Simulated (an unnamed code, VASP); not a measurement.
Be3BAs3: VASP beside the unnamed code

```
CELL_PARAMETERS angstrom
3.79446 0.00000 0.00000
0.00000 3.79446 0.00000
0.00000 0.00000 8.13353
ATOMIC_POSITIONS crystal
Be 0.50000 0.50000 0.70331
Be 0.50000 0.50000 0.29669
Be 0.00000 0.00000 0.00000
B 0.50000 0.50000 0.00000
As 0.00000 0.50000 0.00000
As 0.50000 0.00000 0.00000
As 0.50000 0.50000 0.50000
```

Alike in both runs: task relaxation of cell and atoms; functional PBE; k mesh 4 × 4 × 2; occupations gaussian, width 0.1 eV; no spin polarisation.

```csv
,VASP,unnamed code
version,VASP 6.6.1,unnamed code
potentials or method,"VASP PAW PBE potentials, release 64 (Be, B, As)","scalar-relativistic, plane waves, PAW"
plane-wave cutoff (eV),600,420
valence electrons in the cell,24,54
```

|  | VASP | unnamed code | unnamed code less VASP |
| --- | --- | --- | --- |
| gap on the k mesh at the Fermi level, each at its own relaxed structure (eV) | none | none | - |
| relaxed volume (Å³/atom) | 22.78 | 22.63 | -0.143 |
| relaxed cell length with the largest relative difference (Å) | 4.566 | 4.553 | -0.0123 |
| energy change over the relaxation (meV/atom) | -1609 | -1579 | +30.0 |

A gap of «none» marks a metal or a gap that the smearing closes. The two sets of potentials don't hold the same shells in valence.

Caveats: the k mesh is coarse (spacing up to 0.41 Å⁻¹), so the values aren't converged; the volume moved by over 15 %.

Run times:

|  | VASP | unnamed code |
| --- | --- | --- |
| wall time | not given | 43 s |
| run on | 1 core | 1 thread |
| processor | Intel Xeon 6975P-C (Granite Rapids) | Arm Neoverse V2 |
| launch command | `mpirun -np 1 vasp_std > vasp.out` | `dft run input.yaml --threads 1 --pin off --max-ram 2048MiB --backend cpu --events-out ev --progress --plain --runs-dir out` |

Each run was timed once on a shared host, so it is rough. The unnamed code's time covers its whole relaxation, of 9 steps. The unnamed code was a development build. These times show the scale of the cost.
